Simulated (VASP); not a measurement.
## Ga24HN24F: relaxation of the atoms with PBE+D3(BJ)

Slab: Ga24HN24F, a slab with vacuum.

```xyz
50
Lattice="9.5670 0.0000 0.0000 0.0000 10.3700 0.0000 0.0000 0.0000 19.1823" Properties=species:S:1:pos:R:3 pbc="T T T"
Ga    1.5945    0.0000    2.5000
Ga    0.0000    2.5925    3.4206
Ga    0.0000    0.0000    5.2618
Ga    1.5945    2.5925    6.1823
Ga    1.5945    5.1850    2.5000
Ga    0.0000    7.7775    3.4206
Ga    0.0000    5.1850    5.2618
Ga    1.5945    7.7775    6.1823
Ga    4.7835    0.0000    2.5000
Ga    3.1890    2.5925    3.4206
Ga    3.1890    0.0000    5.2618
Ga    4.7835    2.5925    6.1823
Ga    4.7835    5.1850    2.5000
Ga    3.1890    7.7775    3.4206
Ga    3.1890    5.1850    5.2618
Ga    4.7835    7.7775    6.1823
Ga    7.9725    0.0000    2.5000
Ga    6.3780    2.5925    3.4206
Ga    6.3780    0.0000    5.2618
Ga    7.9725    2.5925    6.1823
Ga    7.9725    5.1850    2.5000
Ga    6.3780    7.7775    3.4206
Ga    6.3780    5.1850    5.2618
Ga    7.9725    7.7775    6.1823
N     1.5945    1.9547    2.5000
N     0.0000    4.5472    3.4206
N     0.0000    1.9547    5.2618
N     1.5945    4.5472    6.1823
N     1.5945    7.1397    2.5000
N     0.0000    9.7322    3.4206
N     0.0000    7.1397    5.2618
N     1.5945    9.7322    6.1823
N     4.7835    1.9547    2.5000
N     3.1890    4.5472    3.4206
N     3.1890    1.9547    5.2618
N     4.7835    4.5472    6.1823
N     4.7835    7.1397    2.5000
N     3.1890    9.7322    3.4206
N     3.1890    7.1397    5.2618
N     4.7835    9.7322    6.1823
N     7.9725    1.9547    2.5000
N     6.3780    4.5472    3.4206
N     6.3780    1.9547    5.2618
N     7.9725    4.5472    6.1823
N     7.9725    7.1397    2.5000
N     6.3780    9.7322    3.4206
N     6.3780    7.1397    5.2618
N     7.9725    9.7322    6.1823
F     4.7835    7.7775    7.8470
H     4.7835    9.7322    7.2023
```

The cell was built by a generator and needn't be a form met in nature.

```
Program                   : VASP 6.6.1
Task                      : relaxation of the atoms
Functional                : PBE
Dispersion                : D3(BJ)
Potentials or basis       : VASP PAW PBE potentials, release 64 (Ga_d, N, F, H)
Cutoff                    : 400 eV
k mesh                    : 1 × 1 × 1
Occupations               : gaussian, width 0.05 eV
Spin                      : no spin polarisation
Atoms held fixed (from 0) : [0, 1, 24, 25, 4, 5, 28, 29, 8, 9, 32, 33, 12, 13, 36, 37, 16, 17, 40, 41, 20, 21, 44, 45]
Further INCAR settings    : LREAL = Auto; ALGO = Fast; EDIFF = 1e-07; ISYM = 0; IBRION = 2; EDIFFG = -0.03; NSW = 120
```

```json
{
  "Energy gained by relaxing": "63.7 meV/atom",
  "Ionic steps": "37",
  "Band gap on the k mesh": "0.75 eV, direct",
  "Dispersion energy per atom": "-0.155 eV"
}
```

Step by step:
```tsv
step	energy change (eV)	largest force (eV/Å)	pressure (GPa)
1	0.0000	4.5424	-1.56
2	-1.8899	3.9248	-1.46
3	-1.9211	3.4020	-1.53
4	-2.6399	3.8389	-1.03
5	-2.6632	2.8182	-1.12
6	-2.6340	3.3963	-0.87
7	-2.9113	2.4802	-1.03
8	-2.9912	2.4777	-0.96
9	-3.0002	2.4784	-0.98
10	-3.0468	2.4716	-1.01
11	-3.0486	2.4699	-1.01
12	-3.0845	2.4729	-1.02
13	-3.0959	2.4756	-1.03
14	-3.1166	2.4763	-1.04
15	-3.1191	2.4767	-1.04
16	-3.1317	2.4747	-1.07
17	-3.1327	2.4740	-1.07
18	-3.1417	2.4710	-1.08
19	-3.1492	2.4649	-1.08
20	-3.1575	2.4646	-1.08
21	-3.1621	2.4642	-1.08
22	-3.1694	2.4637	-1.06
23	-3.1697	2.4636	-1.06
24	-3.1755	2.4607	-1.07
25	-3.1757	2.4600	-1.08
26	-3.1792	2.4557	-1.08
27	-3.1800	2.4524	-1.09
28	-3.1816	2.4516	-1.09
29	-3.1816	2.4515	-1.09
30	-3.1823	2.4522	-1.09
31	-3.1823	2.4524	-1.09
32	-3.1827	2.4530	-1.10
33	-3.1828	2.4531	-1.10
34	-3.1832	2.4530	-1.10
35	-3.1834	2.4528	-1.09
36	-3.1834	2.4528	-1.09
37	-3.1837	2.4524	-1.09
```

Final structure:
```cif
data_structure
_symmetry_space_group_name_H-M 'P 1'
_symmetry_Int_Tables_number 1
_cell_length_a 9.5670
_cell_length_b 10.3700
_cell_length_c 19.1823
_cell_angle_alpha 90.000
_cell_angle_beta 90.000
_cell_angle_gamma 90.000
_cell_volume 1903.08
loop_
_atom_site_label
_atom_site_type_symbol
_atom_site_fract_x
_atom_site_fract_y
_atom_site_fract_z
_atom_site_occupancy
Ga1 Ga 0.16667 0.00000 0.13033 1
Ga2 Ga 0.00000 0.25000 0.17832 1
Ga3 Ga 0.00000 0.00299 0.28297 1
Ga4 Ga 0.16684 0.26829 0.31148 1
Ga5 Ga 0.16667 0.50000 0.13033 1
Ga6 Ga 0.00000 0.75000 0.17832 1
Ga7 Ga 0.00000 0.50391 0.28208 1
Ga8 Ga 0.16829 0.76613 0.31212 1
Ga9 Ga 0.50000 0.00000 0.13033 1
Ga10 Ga 0.33333 0.25000 0.17832 1
Ga11 Ga 0.32884 0.00272 0.27798 1
Ga12 Ga 0.50000 0.26971 0.31029 1
Ga13 Ga 0.50000 0.50000 0.13033 1
Ga14 Ga 0.33333 0.75000 0.17832 1
Ga15 Ga 0.33274 0.50656 0.28149 1
Ga16 Ga 0.50000 0.75194 0.32781 1
Ga17 Ga 0.83333 0.00000 0.13033 1
Ga18 Ga 0.66667 0.25000 0.17832 1
Ga19 Ga 0.67116 0.00273 0.27798 1
Ga20 Ga 0.83316 0.26829 0.31148 1
Ga21 Ga 0.83333 0.50000 0.13033 1
Ga22 Ga 0.66667 0.75000 0.17832 1
Ga23 Ga 0.66726 0.50656 0.28149 1
Ga24 Ga 0.83171 0.76613 0.31212 1
N1 N 0.16667 0.18850 0.13033 1
N2 N 0.00000 0.43850 0.17832 1
N3 N 0.00000 0.18872 0.28132 1
N4 N 0.16702 0.44263 0.32216 1
N5 N 0.16667 0.68850 0.13033 1
N6 N 0.00000 0.93850 0.17832 1
N7 N 0.00000 0.68962 0.28148 1
N8 N 0.16746 0.94183 0.32300 1
N9 N 0.50000 0.18850 0.13033 1
N10 N 0.33333 0.43850 0.17832 1
N11 N 0.33361 0.18791 0.28137 1
N12 N 0.50000 0.44342 0.32050 1
N13 N 0.50000 0.68850 0.13033 1
N14 N 0.33333 0.93850 0.17832 1
N15 N 0.33534 0.69221 0.27969 1
N16 N 0.50000 0.94036 0.32068 1
N17 N 0.83333 0.18850 0.13033 1
N18 N 0.66667 0.43850 0.17832 1
N19 N 0.66639 0.18791 0.28137 1
N20 N 0.83298 0.44263 0.32216 1
N21 N 0.83333 0.68850 0.13033 1
N22 N 0.66667 0.93850 0.17832 1
N23 N 0.66466 0.69221 0.27969 1
N24 N 0.83254 0.94183 0.32300 1
F1 F 0.50000 0.72364 0.42066 1
H1 H 0.50000 0.97101 0.37168 1
```

Levels at points of the mesh, in eV from the valence-band top:
```
           k point  band 217  band 218  band 219  band 220  band 221  band 222  band 223  band 224
(0.00, 0.00, 0.00)     -0.33     -0.28     -0.24      0.00      0.75      1.59      1.82      1.84
```

It took 59 min on 8 MPI ranks on Intel(R) Xeon(R) Platinum 8488C (Sapphire Rapids), with other jobs on the host, peak memory 0.45 GiB a rank.

Caveat: the cutoff is under 1.25 times the usual one of these potentials, so pressure, stress and relaxed cells hold a basis-set (Pulay) error.
